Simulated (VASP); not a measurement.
Output of a VASP run:

### OSZICAR
```
       N       E                     dE             d eps       ncg     rms          rms(c)
DAV:   1     0.207719098491E+03    0.20772E+03   -0.14985E+04  2016   0.220E+03
DAV:   2     0.117623024311E+02   -0.19596E+03   -0.19422E+03  2020   0.442E+02
DAV:   3    -0.735565243846E+01   -0.19118E+02   -0.19004E+02  2288   0.146E+02
DAV:   4    -0.798037851771E+01   -0.62473E+00   -0.62407E+00  2272   0.289E+01
DAV:   5    -0.800494388031E+01   -0.24565E-01   -0.24560E-01  2792   0.528E+00    0.310E+00
DAV:   6    -0.795320407656E+01    0.51740E-01   -0.36873E-02  2550   0.286E+00    0.179E+00
DAV:   7    -0.792982576011E+01    0.23378E-01   -0.56492E-02  2104   0.281E+00    0.173E-01
DAV:   8    -0.793221726257E+01   -0.23915E-02   -0.74210E-03  2182   0.111E+00    0.682E-02
DAV:   9    -0.793295075215E+01   -0.73349E-03   -0.12340E-03  2272   0.188E-01    0.160E-02
DAV:  10    -0.793298230583E+01   -0.31554E-04   -0.74037E-05  2524   0.674E-02    0.766E-03
DAV:  11    -0.793298856429E+01   -0.62585E-05   -0.26023E-05  2056   0.247E-02    0.188E-03
DAV:  12    -0.793298927131E+01   -0.70701E-06   -0.58313E-07  1714   0.686E-03    0.768E-04
DAV:  13    -0.793298923770E+01    0.33610E-07   -0.24355E-07  1598   0.429E-03
   1 F= -.79329892E+01 E0= -.79329892E+01  d E =0.000000E+00
```

File OUTCAR:
```
------------------------ aborting loop because EDIFF is reached ----------------------------------------
  FORCE on cell =-STRESS in cart. coord.  units (eV):
  Direction    XX          YY          ZZ          XY          YZ          ZX
  --------------------------------------------------------------------------------------
  Total       -0.0178560     -0.0178560     -0.0178560      0.0000000      0.0000000      0.0000000
  in kB       -0.4063666     -0.4063666     -0.4063666      0.0000000      0.0000000      0.0000000
  external PRESSURE =      -0.4063666 kB  Pullay stress =       0.0000000 kB
  volume of cell :       70.40
      direct lattice vectors                 reciprocal lattice vectors
     0.000000000  3.277293356  3.277293356    -0.152564920  0.152564920  0.152564920
     3.277293356  0.000000000  3.277293356     0.152564920 -0.152564920  0.152564920
     3.277293356  3.277293356  0.000000000     0.152564920  0.152564920 -0.152564920
 POSITION                                       TOTAL-FORCE (eV/Angst)
 -----------------------------------------------------------------------------------
      0.00000      0.00000      0.00000        -0.000000     -0.000000      0.000000
      1.63865      1.63865      1.63865         0.000000      0.000000     -0.000000
 -----------------------------------------------------------------------------------
    total drift:                                0.000000      0.000000      0.000000
  FREE ENERGIE OF THE ION-ELECTRON SYSTEM (eV)
  ---------------------------------------------------
  free  energy   TOTEN  =        -7.9329892377 eV

  energy  without entropy=       -7.9329892377  energy(sigma->0) =       -7.93298924

 total charge

# of ion       s       p       d       tot
------------------------------------------
    1        1.165   1.189   9.967  12.322
    2        1.165   1.189   9.967  12.322
--------------------------------------------------
tot          2.331   2.378  19.935  24.644
```
(Selected blocks of OUTCAR.)

**POSCAR**
```
Sn
1
    0.0000000000     3.2772933563     3.2772933563
    3.2772933563     0.0000000000     3.2772933563
    3.2772933563     3.2772933563     0.0000000000
Sn
2
Direct
  0.0000000000   0.0000000000   0.0000000000
  0.2500000000   0.2500000000   0.2500000000
```

Question: Reconstruct the remaining input files.

Answer: One answer among several that fit: the input of the run itself, AM05 GGA, plane waves, VASP's PBE PAW potentials (set 64).

File KPOINTS:
```
Automatic mesh
0
Gamma
11 11 11
0 0 0
```

INCAR:
```
! general
SYSTEM  = Sn
PREC    = Accurate
ENCUT   = 520   ! plane-wave cut-off (eV)
LREAL   = F
LASPH   = T   ! aspherical one-centre terms

! electronic loop
EDIFF   = 1E-7   ! SCF stop (eV)
NELM    = 100   ! most electronic steps
ALGO    = Normal   ! blocked Davidson
LMAXMIX = 4   ! l cut-off of mixed one-centre charges

! smearing
ISMEAR  = -5   ! tetrahedra, Bloechl

! functional
GGA     = AM   ! AM05

! ions
ISIF    = 2

! output
LWAVE   = F
LCHARG  = T
LORBIT  = 11   ! lm-projected
NEDOS   = 601   ! DOS grid
```

POTCAR, in this order: Sn_d (PBE.64 set). Program: vasp_std.

For a metal the tetrahedron method with Blöchl corrections gives inexact stress and forces.

The compound is Sn in the diamond structure, grey tin, stable below 13 °C. It was relaxed first.
